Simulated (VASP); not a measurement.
# A VASP study of MnS (Alabandite) (PBEsol + D3(BJ) + U): structure first, properties next, part 2 of 12

What structure does MnS (Alabandite) take at this level, and what are its properties? The start is a cell from a database of measured crystal structures.

VASP 6.6.1, plane waves and PAW; the level of theory is named at each step.

So far, gap on the k-mesh (eV): step 2 (magnetic order: ferromagnetic) 0.269.

## Step 3: Magnetic order: antiferromagnetic, q = (0, 0, 1/2)

This step: PBEsol with D3(BJ), DFT+U (Mn d 3 eV), spin-polarised from an antiferromagnetic start; plane waves and PAW (Mn_pv, S) (VASP 6.6.1).

System of this step: MnS (Alabandite). The structure is cubic, space group Fm-3m (No. 225). Conventional cell: a = 5.224 Å, b = 5.224 Å, c = 5.224 Å, α = 90.00°, β = 90.00°, γ = 90.00°. Nearest to Mn lie 6 S at 2.61 Å. S has 6 Mn at 2.61 Å nearest. Farther neighbours and most contacts between anions are not listed.

Next, a pattern with opposite moments, which needs a doubled cell; q is given in the reciprocal vectors of the primitive cell.

File INCAR:

```
SYSTEM = MnS
PREC = Accurate
ENCUT = 400
EDIFF = 1E-06
NELM = 100
ISMEAR = 0
SIGMA = 0.05
LREAL = .FALSE.
ALGO = Normal
GGA = PS
IVDW = 12
NBANDS = 27
ISPIN = 2
MAGMOM = 4 -4 0 0
LDAU = .TRUE.
LDAUTYPE = 2
LDAUL = 2 -1
LDAUU = 3 0
LDAUJ = 0 0
LDAUPRINT = 1
LASPH = .TRUE.
LMAXMIX = 4
LORBIT = 11
LWAVE = .FALSE.
LCHARG = .FALSE.
KPAR = 4
ISIF = 2
```

File POSCAR:

```
MnS
1.0
    0.0000000000      2.6118000000      2.6118000000
    2.6118000000      0.0000000000      2.6118000000
    5.2236000000      5.2236000000      0.0000000000
Mn S
2 2
Direct
    0.0000000000      0.0000000000      0.0000000000
    0.0000000000      0.0000000000      0.5000000000
    0.5000000000      0.5000000000      0.2500000000
    0.5000000000      0.5000000000      0.7500000000
```

File KPOINTS:

```
Automatic mesh
0
Gamma
7 7 7
0 0 0
```

PAW data sets: Mn_pv and S (PBE family, release 64).

On the command line:

```sh
$ mpirun -np 4 vasp_std
```

Output:

```text
[banner, memory and clock lines left out]
running    4 mpi-ranks, on    1 nodes
 distrk:  each k-point on    1 cores,    4 groups
 distr:  one band on    1 cores,    1 groups

 POSCAR found type information on POSCAR MnS
 POSCAR found :  2 types and       4 ions
 [... a notice as in an earlier step ...]

 LDA part: xc-table for (Slater+PW92), standard interpolation
 POSCAR, INCAR and KPOINTS ok, starting setup
 FFT: planning ... GRIDC
 FFT: planning ... GRID_SOFT
 FFT: planning ... GRID
 WAVECAR not read
 entering main loop
       N       E                     dE             d eps       ncg     rms          rms(c)
DAV:   1     0.330639241448E+03    0.33064E+03   -0.18597E+04  5264   0.126E+03
DAV:   2    -0.246520738417E+01   -0.33310E+03   -0.32167E+03  4841   0.374E+02
DAV:   3    -0.270860463290E+02   -0.24621E+02   -0.24196E+02  5587   0.106E+02
DAV:   4    -0.277530881933E+02   -0.66704E+00   -0.66498E+00  5506   0.174E+01
DAV:   5    -0.277653445967E+02   -0.12256E-01   -0.12252E-01  5647   0.264E+00    0.156E+01
DAV:   6    -0.273866041822E+02    0.37874E+00   -0.21093E+01  5088   0.441E+01    0.161E+01
DAV:   7    -0.280175559541E+02   -0.63095E+00   -0.24465E+00  4914   0.134E+01    0.905E+00
DAV:   8    -0.280105915206E+02    0.69644E-02   -0.27048E-01  5555   0.450E+00    0.500E+00
DAV:   9    -0.280183603850E+02   -0.77689E-02   -0.42985E-02  5142   0.187E+00    0.464E-01
DAV:  10    -0.280204127093E+02   -0.20523E-02   -0.10532E-02  5832   0.130E+00    0.294E-01
DAV:  11    -0.280208352896E+02   -0.42258E-03   -0.19860E-03  5742   0.275E-01    0.164E-01
DAV:  12    -0.280209583984E+02   -0.12311E-03   -0.25768E-04  5322   0.119E-01    0.603E-02
DAV:  13    -0.280209697312E+02   -0.11333E-04   -0.26825E-05  5172   0.376E-02    0.273E-02
DAV:  14    -0.280209731086E+02   -0.33775E-05   -0.28840E-06  4426   0.117E-02    0.108E-02
DAV:  15    -0.280209737638E+02   -0.65516E-06   -0.54357E-06  5399   0.150E-02
   1 F= -.29426029E+02 E0= -.29426029E+02  d E =-.113646E-10  mag=    -0.0000
```

Wall time 29 s (4 MPI ranks of Intel Xeon Platinum 8259CL at 2.50GHz (Skylake/Cascade Lake), shared host); peak memory 0.98 GiB.

From OUTCAR (step 3):

```text
  LATTYP: Found a trigonal (rhomboedric) cell.
 ALAT       =     6.3975773102
 COS(alpha) =     0.8333333333

 Subroutine GETGRP returns: Found 12 space group operations
 (whereof 12 operations were pure point group operations)

The static configuration has the point symmetry D_3d.

 Found     44 irreducible k-points:

   k-points           NKPTS =     44   k-points in BZ     NKDIM =     44   number of bands    NBANDS=     27

   dimension x,y,z NGX =    24 NGY =   24 NGZ =   48
   dimension x,y,z NGXF=    48 NGYF=   48 NGZF=   96

   ENCUT  =  400.0 eV  29.40 Ry    5.42 a.u.   6.02  6.02 12.05*2*pi/ulx,y,z

   NELECT =      38.0000    total number of electrons

atom =   1  type =  1  l = 2

 onsite density matrix

spin component  1

  0.9262 -0.0001 -0.0012 -0.0001 -0.0000
 -0.0001  0.9262 -0.0006  0.0001  0.0010
 -0.0012 -0.0006  0.9462 -0.0006  0.0000
 -0.0001  0.0001 -0.0006  0.9262 -0.0010
 -0.0000  0.0010  0.0000 -0.0010  0.9462

spin component  2

  0.0184 -0.0000  0.0010 -0.0000  0.0000
 -0.0000  0.0184  0.0005  0.0000 -0.0008
  0.0010  0.0005  0.1009  0.0005 -0.0000
 -0.0000  0.0000  0.0005  0.0184  0.0008
  0.0000 -0.0008 -0.0000  0.0008  0.1009

 occupancies and eigenvectors

  o =  0.0184  v =  0.0000  0.0000  0.0000  0.0000  0.0000 -0.5996 -0.7796  0.0104  0.1800 -0.0096      0.0000  0.0000  0.0000  0.0000  0.0000  0.0000  0.0000  0.0000  0.0000  0.0000
  o =  0.0184  v =  0.0000  0.0000  0.0000  0.0000  0.0000  0.5540 -0.2423 -0.0096  0.7963 -0.0104      0.0000  0.0000  0.0000  0.0000  0.0000  0.0000  0.0000  0.0000  0.0000  0.0000
  o =  0.0185  v =  0.0000  0.0000  0.0000  0.0000  0.0000 -0.5774  0.5774 -0.0000  0.5774 -0.0000      0.0000  0.0000  0.0000  0.0000  0.0000  0.0000  0.0000  0.0000  0.0000  0.0000
  o =  0.1009  v =  0.0000  0.0000  0.0000  0.0000  0.0000 -0.0007  0.0097 -0.0587 -0.0104 -0.9982      0.0000  0.0000  0.0000  0.0000  0.0000  0.0000  0.0000  0.0000  0.0000  0.0000
  o =  0.1009  v =  0.0000  0.0000  0.0000  0.0000  0.0000  0.0116  0.0064  0.9982  0.0052 -0.0587      0.0000  0.0000  0.0000  0.0000  0.0000  0.0000  0.0000  0.0000  0.0000  0.0000
  o =  0.9260  v =  0.6460 -0.1065  0.0562  0.7525  0.0431  0.0000  0.0000  0.0000  0.0000  0.0000      0.0000  0.0000  0.0000  0.0000  0.0000  0.0000  0.0000  0.0000  0.0000  0.0000
  o =  0.9260  v =  0.4960  0.8075  0.0431 -0.3115 -0.0562  0.0000  0.0000  0.0000  0.0000  0.0000      0.0000  0.0000  0.0000  0.0000  0.0000  0.0000  0.0000  0.0000  0.0000  0.0000
  o =  0.9264  v = -0.5774  0.5774  0.0000  0.5774 -0.0000  0.0000  0.0000  0.0000  0.0000  0.0000      0.0000  0.0000  0.0000  0.0000  0.0000  0.0000  0.0000  0.0000  0.0000  0.0000
  o =  0.9463  v =  0.0578  0.0308 -0.9967  0.0269  0.0388  0.0000  0.0000  0.0000  0.0000  0.0000      0.0000  0.0000  0.0000  0.0000  0.0000  0.0000  0.0000  0.0000  0.0000  0.0000
  o =  0.9463  v = -0.0022  0.0489  0.0388 -0.0512  0.9967  0.0000  0.0000  0.0000  0.0000  0.0000      0.0000  0.0000  0.0000  0.0000  0.0000  0.0000  0.0000  0.0000  0.0000  0.0000

atom =   2  type =  1  l = 2

 onsite density matrix

spin component  1

spin component  2

  0.9262 -0.0001 -0.0012 -0.0001  0.0000
 -0.0001  0.9262 -0.0006  0.0001  0.0010
 -0.0012 -0.0006  0.9462 -0.0006  0.0000
 -0.0001  0.0001 -0.0006  0.9262 -0.0010
  0.0000  0.0010  0.0000 -0.0010  0.9462

 occupancies and eigenvectors

  o =  0.0184  v = -0.5762 -0.7890  0.0100  0.2128 -0.0101  0.0000  0.0000  0.0000  0.0000  0.0000      0.0000  0.0000  0.0000  0.0000  0.0000  0.0000  0.0000  0.0000  0.0000  0.0000
  o =  0.0184  v =  0.5784 -0.2098 -0.0101  0.7882 -0.0100  0.0000  0.0000  0.0000  0.0000  0.0000      0.0000  0.0000  0.0000  0.0000  0.0000  0.0000  0.0000  0.0000  0.0000  0.0000
  o =  0.0185  v = -0.5774  0.5774 -0.0000  0.5774 -0.0000  0.0000  0.0000  0.0000  0.0000  0.0000      0.0000  0.0000  0.0000  0.0000  0.0000  0.0000  0.0000  0.0000  0.0000  0.0000
  o =  0.1009  v =  0.0092 -0.0015  0.7926  0.0107  0.6095  0.0000  0.0000  0.0000  0.0000  0.0000      0.0000  0.0000  0.0000  0.0000  0.0000  0.0000  0.0000  0.0000  0.0000  0.0000
  o =  0.1009  v = -0.0071 -0.0115 -0.6095  0.0044  0.7926  0.0000  0.0000  0.0000  0.0000  0.0000      0.0000  0.0000  0.0000  0.0000  0.0000  0.0000  0.0000  0.0000  0.0000  0.0000
  o =  0.9260  v =  0.0000  0.0000  0.0000  0.0000  0.0000  0.5688 -0.2205  0.0495  0.7892  0.0507      0.0000  0.0000  0.0000  0.0000  0.0000  0.0000  0.0000  0.0000  0.0000  0.0000
  o =  0.9260  v =  0.0000  0.0000  0.0000  0.0000  0.0000  0.5830  0.7840  0.0507 -0.2011 -0.0495      0.0000  0.0000  0.0000  0.0000  0.0000  0.0000  0.0000  0.0000  0.0000  0.0000
  o =  0.9264  v =  0.0000  0.0000  0.0000  0.0000  0.0000  0.5774 -0.5774  0.0000 -0.5774  0.0000      0.0000  0.0000  0.0000  0.0000  0.0000  0.0000  0.0000  0.0000  0.0000  0.0000
  o =  0.9463  v =  0.0000  0.0000  0.0000  0.0000  0.0000 -0.0578 -0.0289  0.9975 -0.0289 -0.0000      0.0000  0.0000  0.0000  0.0000  0.0000  0.0000  0.0000  0.0000  0.0000  0.0000
  o =  0.9463  v =  0.0000  0.0000  0.0000  0.0000  0.0000  0.0000  0.0501 -0.0000 -0.0501  0.9975      0.0000  0.0000  0.0000  0.0000  0.0000  0.0000  0.0000  0.0000  0.0000  0.0000

 E-fermi :   5.8944

 spin component 1
 k-point     1 :       0.0000    0.0000    0.0000
  band No.  band energies     occupation
    ...
     15       4.7519      1.00000
     16       4.7519      1.00000
     17       4.8641      1.00000
     18       4.8641      1.00000
     19       4.8680      1.00000
     20       8.4379      0.00000
     21       8.4730      0.00000
     22       8.4730      0.00000
     23       8.6511      0.00000
     24       9.4524      0.00000
    ...

 k-point     2 :       0.1429    0.0000    0.0000
  band No.  band energies     occupation
    ...
     15       3.6531      1.00000
     16       3.9276      1.00000
     17       4.1907      1.00000
     18       5.2510      1.00000
     19       5.2627      1.00000
     20       8.2741      0.00000
     21       8.5407      0.00000
     22       8.6806      0.00000
     23       9.1275      0.00000
     24       9.1328      0.00000
    ...

 k-point     3 :       0.2857    0.0000    0.0000
  band No.  band energies     occupation
    ...
     15       2.7210      1.00000
     16       2.9869      1.00000
     17       3.6902      1.00000
     18       5.1931      1.00000
     19       5.2823      1.00000
     20       7.9460      0.00000
     21       8.6886      0.00000
     22       8.8838      0.00000
     23       9.2501      0.00000
     24       9.2602      0.00000
    ...

 k-point     4 :       0.4286    0.0000    0.0000
  band No.  band energies     occupation
    ...
     15       2.6360      1.00000
     16       3.1182      1.00000
     17       3.3325      1.00000
     18       4.9386      1.00000
     19       5.1865      1.00000
     20       7.7197      0.00000
     21       8.1064      0.00000
     22       9.0809      0.00000
     23       9.1269      0.00000
     24       9.7246      0.00000
    ...

 Edisp (eV)   -1.40506

  Total      -2.99298    -2.99298    -2.99298    -0.08699     0.08699     0.08699
  in kB     -67.28762   -67.28762   -67.28762    -1.95559     1.95559     1.95559
  external pressure =      -67.29 kB  Pullay stress =        0.00 kB

  energy-cutoff  :      400.00
  volume of cell :       71.27
      direct lattice vectors                 reciprocal lattice vectors
     0.000000000  2.611800000  2.611800000    -0.191438854  0.191438854  0.191438854
     2.611800000  0.000000000  2.611800000     0.191438854 -0.191438854  0.191438854
     5.223600000  5.223600000  0.000000000     0.095719427  0.095719427 -0.095719427

 POSITION                                       TOTAL-FORCE (eV/Angst)
 -----------------------------------------------------------------------------------
      0.00000      0.00000      0.00000        -0.000000     -0.000000      0.000000
      2.61180      2.61180      0.00000         0.000000      0.000000     -0.000000
      2.61180      2.61180      2.61180        -0.000000     -0.000000     -0.000000
      5.22360      5.22360      2.61180         0.000000      0.000000      0.000000
 -----------------------------------------------------------------------------------
    total drift:                                0.000000      0.000000     -0.000000

  FREE ENERGIE OF THE ION-ELECTRON SYSTEM (eV)
  ---------------------------------------------------
  free  energy   TOTEN  =       -29.4260290622 eV

  energy  without entropy=      -29.4260290622  energy(sigma->0) =      -29.42602906

 total charge
# of ion       s       p       d       tot
------------------------------------------
    1        0.216   6.166   4.910  11.292
    2        0.216   6.166   4.910  11.292
    3        1.317   2.415   0.000   3.732
    4        1.317   2.415   0.000   3.732
--------------------------------------------------
tot          3.066  17.163   9.820  30.048

 magnetization (x)
# of ion       s       p       d       tot
------------------------------------------
    1        0.023   0.020   4.405   4.447
    2       -0.023  -0.020  -4.405  -4.447
    3        0.000   0.000   0.000   0.000
    4        0.000   0.000   0.000   0.000
--------------------------------------------------
tot          0.000   0.000   0.000   0.000

[... 6 further parts left out ...]
```

At this level the cell is under a tension of 6.7 GPa, so at these settings it is away from equilibrium.

This step gave:

* electrons: 38
* bands: 27
* irreducible k-points: 44
* symmetry operations: 12
* free energy (TOTEN): -29.43 eV
* Fermi energy: 5.894 eV
* pressure: -6.729 GPa
* valence top at k: 0, 0, 0.4286
* least direct gap at k: 0, 0, 0.4286
* gap on the k-mesh: 1.996 eV
* least direct gap on the k-mesh: 2.502 eV

Spin moment in the PAW sphere by atom:

```tsv
atom	spin moment in the PAW sphere (μB)
Mn1	4.45
Mn2	-4.45
S3	0.00
S4	0.00
```

The energy lies -35.2 meV an atom from the first pattern. The run ends antiferromagnetic with a largest moment of 4.45 μB, and the mesh shows a gap of 2.00 eV.

(Continued in part 3 of 12.)

[Lines on the potential files, build, host, timing and source positions are cut from VASP's logs without a mark.]

[Logs are printed without paths, hosts, clocks, repeated set-up lines and the standing remarks that a program may print on its own settings, such as how far it seeks lower states.]

[Hosts, paths, dates, database ids (printed as entryN), source tags and the programs' standing remarks are cut or masked in the printed files.]

[A measured line is paired with the nearest computed mode of its activity, which favours agreement.]

[In band tables of VASP the shares of atoms and orbitals are scaled to a sum of 1 inside the atoms' spheres.]
